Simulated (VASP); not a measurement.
# NaB9N9 in VASP: single point with LDA

Aim: the single point of NaB9N9 with LDA.

Everything below comes from runs of VASP 6.6.1. Logs are shortened: lines on timing, memory, paths and dates and some standing lists are left out, and cuts for length are marked.

### 1 The cell of the first run

The cell holds a slab with vacuum, 19 atoms: a = 7.530 Å, b = 7.530 Å, c = 13.000 Å, α = 90.00°, β = 90.00°, γ = 120.00°.

### 2 Single point, LDA, collinear spin

Contents of INCAR:

```
ALGO = Normal ; EDIFF = 1E-6
ENCUT = 520 ; ISIF = 2
ISMEAR = 0 ; ISPIN = 2
LASPH = T ; LCHARG = F
LORBIT = 11 ; LREAL = Auto
LWAVE = F ; MAGMOM = 0 0 0 0 0 0 0 0 0 0 0 0 0 0 0 0 0 0 1
NBANDS = 58 ; NELM = 150
PREC = Accurate ; SIGMA = 0.05
```

Contents of KPOINTS:

```
k-points
0
Gamma
  2 2 1
```

Contents of POSCAR:

```
NaB9N9
1.0
    7.5300000000      0.0000000000      0.0000000000
   -3.7650000000      6.5211710000      0.0000000000
    0.0000000000      0.0000000000     13.0000000000
B N Na
9 9 1
Direct
    0.0002237717      0.0001536915      0.0724753362
    0.0000827110      0.3336031853      0.0727348244
    0.0000750146      0.6666157169      0.0727698360
    0.3332839013      0.0000129569      0.0726929843
    0.3332936502      0.3333985535      0.0726981166
    0.3330906546      0.6666095641      0.0727415601
    0.6665075453      0.0001735368      0.0724514513
    0.6666754018      0.3334063915      0.0726940511
    0.6665328243      0.6664681708      0.0724814812
    0.2222256527      0.1111739295      0.0725013294
    0.2221845033      0.4445049817      0.0727649933
    0.2221859315      0.7778055256      0.0727761728
    0.5555118258      0.1111774737      0.0724748271
    0.5555161967      0.4444653291      0.0725078552
    0.5555358265      0.7778299895      0.0725890164
    0.8888598465      0.1111541028      0.0725858656
    0.8888845199      0.4445038452      0.0727742570
    0.8888590161      0.7778307368      0.0726055537
    0.7738767062      0.8966964188      0.3219116883
```

Potentials or basis: VASP PAW LDA potentials, release 64 (B, N, Na_pv).

Run with:

```sh
$ cat potpaw_LDA.64/B/POTCAR potpaw_LDA.64/N/POTCAR potpaw_LDA.64/Na_pv/POTCAR > POTCAR
$ mpirun -np 1 vasp_std > vasp.out
```

OUTCAR:

```text
EDIFF = 1E-6
   ENCUT = 520
   ISIF = 2
   ISMEAR = 0
   ISPIN = 2
   LASPH = T
   LORBIT = 11
   LREAL = Auto
   NELM = 150
   PREC = Accurate

 ion  position               nearest neighbor table
   1  0.000  0.000  0.072-  10 1.45  18 1.45  16 1.45
   2  0.000  0.334  0.073-  17 1.45  11 1.45  16 1.45
   3  0.000  0.667  0.073-  12 1.45  17 1.45  18 1.45
   4  0.333  0.000  0.073-  12 1.45  10 1.45  13 1.45
   5  0.333  0.333  0.073-  11 1.45  14 1.45  10 1.45
   6  0.333  0.667  0.073-  12 1.45  11 1.45  15 1.45
[... 10 lines left out ...]
  17  0.889  0.445  0.073-   2 1.45   3 1.45   8 1.45
  18  0.889  0.778  0.073-   1 1.45   9 1.45   3 1.45
  19  0.774  0.897  0.322-

  LATTYP: Found a hexagonal cell.
 ALAT       =     7.5300000000
 C/A-ratio  =     1.7264276228

  Lattice vectors:

 A1 = (   7.5300000000,   0.0000000000,   0.0000000000)
 A2 = (  -3.7650000000,   6.5211710000,   0.0000000000)
 A3 = (   0.0000000000,   0.0000000000,  13.0000000000)

Analysis of symmetry for initial positions (statically):
=====================================================================
 Subroutine PRICEL returns:
 Original cell was already a primitive cell.

 Routine SETGRP: Setting up the symmetry group for a
 hexagonal supercell.

 Subroutine GETGRP returns: Found  1 space group operations
 (whereof  1 operations were pure point group operations)
 out of a pool of 24 trial point group operations.

The static configuration has the point symmetry C_1 .

Analysis of symmetry for dynamics (positions and initial velocities):
=====================================================================
 Subroutine PRICEL returns:
 Original cell was already a primitive cell.

 Routine SETGRP: Setting up the symmetry group for a
 hexagonal supercell.

 Subroutine GETGRP returns: Found  1 space group operations
 (whereof  1 operations were pure point group operations)
 out of a pool of 24 trial point group operations.

The dynamic configuration has the point symmetry C_1 .

Analysis of structural, dynamic, and magnetic symmetry:
=====================================================================
 Subroutine PRICEL returns:
 Original cell was already a primitive cell.

 Routine SETGRP: Setting up the symmetry group for a
 hexagonal supercell.

 Subroutine GETGRP returns: Found  1 space group operations
 (whereof  1 operations were pure point group operations)
 out of a pool of 24 trial point group operations.

The overall configuration has the point symmetry C_1 .

 Subroutine INISYM returns: Found  1 space group operations
 (whereof  1 operations are pure point group operations),
 and found     1 'primitive' translations

----------------------------------------------------------------------------------------

                                     Primitive cell

  volume of cell :     638.3574

  direct lattice vectors                    reciprocal lattice vectors
     7.530000000  0.000000000  0.000000000     0.132802125  0.076673346  0.000000000
    -3.765000000  6.521171000  0.000000000     0.000000000  0.153346692  0.000000000
     0.000000000  0.000000000 13.000000000     0.000000000  0.000000000  0.076923077

  length of vectors
     7.530000000  7.529999748 13.000000000     0.153346687  0.153346692  0.076923077

  position of ions in fractional coordinates (direct lattice)
     0.000223772  0.000153692  0.072475336
     0.000082711  0.333603185  0.072734824
     0.000075015  0.666615717  0.072769836
     0.333283901  0.000012957  0.072692984
     0.333293650  0.333398553  0.072698117
     0.333090655  0.666609564  0.072741560
[... 11 lines left out ...]
     0.888859016  0.777830737  0.072605554
     0.773876706  0.896696419  0.321911688

  ion indices of the primitive-cell ions
   primitive index   ion index
                 1           1
                 2           2
                 3           3
                 4           4
                 5           5
                 6           6
[... 11 lines left out ...]
                18          18
[... 32 lines left out ...]
  0.000000  0.500000  0.000000      1.000000
  0.500000  0.500000  0.000000      1.000000
   k-points           NKPTS =      4   k-points in BZ     NKDIM =      4   number of bands    NBANDS=     58
   number of dos      NEDOS =    301   number of ions     NIONS =     19
   total plane-waves  NPLWV = 307328
   dimension x,y,z NGX =    56 NGY =   56 NGZ =   98
   dimension x,y,z NGXF=   112 NGYF=  112 NGZF=  196
   ions per type =               9   9   1
   NGX,Y,Z   is equivalent  to a cutoff of  12.36, 12.36, 12.53 a.u.
   NGXF,Y,Z  is equivalent  to a cutoff of  24.73, 24.73, 25.06 a.u.
 SYSTEM =  unknown system
   PREC   = accura    normal or accurate (medium, high low for compatibility)
   ISTART =      0    job   : 0-new  1-cont  2-samecut
   ICHARG =      2    charge: 1-file 2-atom 10-const
   ISPIN  =      2    spin polarized calculation?
   LNONCOLLINEAR =      F non collinear calculations
   LSORBIT =      F    spin-orbit coupling
   LASPH  =      T    aspherical Exc in radial PAW
   ENCUT  =  520.0 eV  38.22 Ry    6.18 a.u.  14.00 14.00 24.17*2*pi/ulx,y,z
   NELM   =    150;   NELMIN=  2; NELMDL= -5     # of ELM steps
   EDIFF  = 0.1E-05   stopping-criterion for ELM
   LREAL  =      T    real-space projection
   EDIFFG = 0.1E-04   stopping-criterion for IOM
   NSW    =      0    number of steps for IOM
   IBRION =     -1    ionic relax: 0-MD 1-quasi-New 2-CG
   NFREE  =      0    steps in history (QN), initial steepest desc. (CG)
   ISIF   =      2    stress and relaxation
   ISYM   =      2    0-nonsym 1-usesym 2-fastsym
   POTIM  = 0.5000    time-step for ionic-motion
   TEBEG  =    0.0;   TEEND  =   0.0 temperature during run
   PSTRESS=    0.0 pullay stress
   NELECT =      79.0000    total number of electrons
   NUPDOWN=      -1.0000    fix difference up-down
   EMIN   =  10.00;   EMAX   =-10.00  energy-range for DOS
   EFERMI =   0.00;   METHOD = LEGACY
   ISMEAR =     0;   SIGMA  =   0.05  broadening in eV -4-tet -1-fermi 0-gaus
   EFERMI_NEDOS =   21; number of points for ismear=-14 and -15
   IALGO  =     38    algorithm
   IMIX   =      4    mixing-type and parameters
     AMIX     =   0.40;   BMIX     =  1.00
     AMIX_MAG =   1.60;   BMIX_MAG =  1.00
  volume/ion in A,a.u.               =      33.60       226.73
  Fermi-wavevector in a.u.,A,eV,Ry     =   0.815823  1.541682  9.055589  0.665567
  Thomas-Fermi vector in A             =   1.925980
   LORBIT       =     11    0 simple, 1 ext, 2 COOP (PROOUT), +10 PAW based schemes
   GGA     = CA    functional components
   LHFCALC =     F    Hartree Fock is set to
   AEXX    =    0.0000 exact exchange contribution
   IVDW    =     0    specifies the selected vdW correction
   LEPSILON=     F    determine dielectric tensor
   LRPA    =     F    only Hartree local field effects (RPA)
 spin polarized calculation
 Gauss-broadening in eV      SIGMA  =   0.05
  energy-cutoff  :      520.00
  volume of cell :      638.36
 maximum number of plane-waves:     17178
   NGX = 29   NGY = 29   NGZ = 49

 number of electron      79.0000000 magnetization       1.0001624

 Free energy of the ion-electron system (eV)
  ---------------------------------------------------
  ext. energy  EPLUGINS =         0.00000000
  ---------------------------------------------------
  free energy    TOTEN  =      -173.41064659 eV

  energy without entropy =     -173.41064657  energy(sigma->0) =     -173.41064658

 E-fermi :  -0.3531     XC(G=0):  -4.1589

 val. band max:       -0.5417502952   @ k =   0.5000   0.5000   0.0000
 cond. band min:      -0.1714084355   @ k =   0.0000   0.0000   0.0000
 fundamental gap:      0.3703418598
 Fermi energy:        -0.3530849716

 spin component 1

 k-point     1 :       0.0000    0.0000    0.0000
  band No.  band energies     occupation
      1     -26.2629      1.00000
      2     -26.2610      1.00000
      3     -26.2609      1.00000
      4     -21.3221      1.00000
      5     -19.3996      1.00000
      6     -19.3930      1.00000
[... 205 lines left out ...]
     50       2.3592      0.00000
     51       2.6231      0.00000
 Fermi energy:        -0.3530849716

 spin component 2

 k-point     1 :       0.0000    0.0000    0.0000
  band No.  band energies     occupation
      1     -26.1944      1.00000
      2     -26.1914      1.00000
      3     -26.1913      1.00000
      4     -21.3188      1.00000
      5     -19.3941      1.00000
      6     -19.3879      1.00000
[... 205 lines left out ...]
     50       2.5769      0.00000
     51       2.9397      0.00000
 [bands above 51 left out]

------------------------ aborting loop because EDIFF is reached ----------------------------------------

  FORCE on cell =-STRESS in cart. coord.  units (eV):
  Direction    XX          YY          ZZ          XY          YZ          ZX
  --------------------------------------------------------------------------------------
  -------------------------------------------------------------------------------------
  Total       -9.0828884     -9.0854634     -0.2175593     -0.0003671     -0.0005703      0.0009422
  in kB      -22.7966296    -22.8030926     -0.5460398     -0.0009213     -0.0014313      0.0023648
  external PRESSURE =     -15.3819207 kB  Pullay stress =       0.0000000 kB

 VOLUME and BASIS-vectors are now :
 -----------------------------------------------------------------------------
  energy-cutoff  :      520.00
  volume of cell :      638.36
      direct lattice vectors                 reciprocal lattice vectors
     7.530000000  0.000000000  0.000000000     0.132802125  0.076673346  0.000000000
    -3.765000000  6.521171000  0.000000000     0.000000000  0.153346692  0.000000000
     0.000000000  0.000000000 13.000000000     0.000000000  0.000000000  0.076923077

 POSITION                                       TOTAL-FORCE (eV/Angst)
 -----------------------------------------------------------------------------------
      0.00111      0.00100      0.94218        -0.000736     -0.000176      0.002053
     -1.25539      2.17548      0.94555        -0.001736     -0.000635     -0.000261
     -2.50924      4.34712      0.94601        -0.001437     -0.001193     -0.000718
      2.50958      0.00008      0.94501         0.002462      0.000348     -0.001112
      1.25446      2.17415      0.94508         0.001546      0.001879     -0.000619
     -0.00161      4.34707      0.94564         0.000926      0.000476     -0.001223
[... 11 lines left out ...]
      3.76458      5.07237      0.94387         0.001199      0.000034     -0.000269
      2.45123      5.84751      4.18485         0.000357     -0.000213      0.001736
 -----------------------------------------------------------------------------------
    total drift:                               -0.000909     -0.001915     -0.003526

  FREE ENERGIE OF THE ION-ELECTRON SYSTEM (eV)
  ---------------------------------------------------
  free  energy   TOTEN  =      -173.4106465869 eV

  energy  without entropy=     -173.4106465736  energy(sigma->0) =     -173.41064658

 total charge

# of ion       s       p       d       tot
------------------------------------------
    1        0.736   1.430   0.000   2.166
    2        0.737   1.429   0.000   2.166
    3        0.737   1.429   0.000   2.166
    4        0.736   1.429   0.000   2.165
    5        0.736   1.429   0.000   2.165
    6        0.737   1.429   0.000   2.166
[... 11 lines left out ...]
   18        1.213   2.757   0.000   3.970
   19        0.117   5.940   0.000   6.057
--------------------------------------------------
tot         17.658  43.636   0.000  61.294

 magnetization (x)

# of ion       s       p       d       tot
------------------------------------------
    1       -0.000  -0.000   0.000  -0.000
    2       -0.000   0.000   0.000   0.000
    3       -0.000   0.000   0.000   0.000
    4       -0.000  -0.000   0.000  -0.000
    5       -0.000  -0.000   0.000  -0.000
    6       -0.000   0.000   0.000   0.000
[... 11 lines left out ...]
   18        0.001   0.002   0.000   0.003
   19        0.116  -0.002   0.000   0.114
--------------------------------------------------
tot          0.122   0.004   0.000   0.126
```

It took 5.6 min on 1 thread of Intel Xeon 6975P-C (Granite Rapids), shared host; peak memory 0.64 GiB.

Results:

```
Free energy                                           : -173.4106 eV
Band gap on the k mesh                                : 0.37 eV (least direct gap 0.72 eV)
Net moment                                            : 1.00 μB per cell
Site moments                                          : B -0.00, +0.00 (each value once); N +0.00, -0.00 (each value once); Na +0.11 μB
Valence electrons inside the program's atomic spheres : B 2.17; N 3.97; Na 6.06
```

Forces on the atoms (eV/Å):
```
B   -0.001  0.000  0.002
B   -0.002 -0.001  0.000
B   -0.001 -0.001 -0.001
B    0.002  0.000 -0.001
B    0.002  0.002 -0.001
B    0.001  0.000 -0.001
B   -0.002  0.001  0.000
B    0.000  0.000 -0.002
B    0.000 -0.002  0.001
N   -0.001  0.000  0.001
N    0.001 -0.001  0.000
N   -0.001  0.001  0.000
N    0.000  0.000  0.001
N    0.000  0.000  0.000
N    0.000  0.000  0.000
N    0.000  0.000  0.000
N   -0.001  0.000  0.000
N    0.001  0.000  0.000
Na   0.000  0.000  0.002
```

Caveat: the k points lie up to 0.48 Å⁻¹ apart; there is no dipole correction, which matters where the two faces differ.
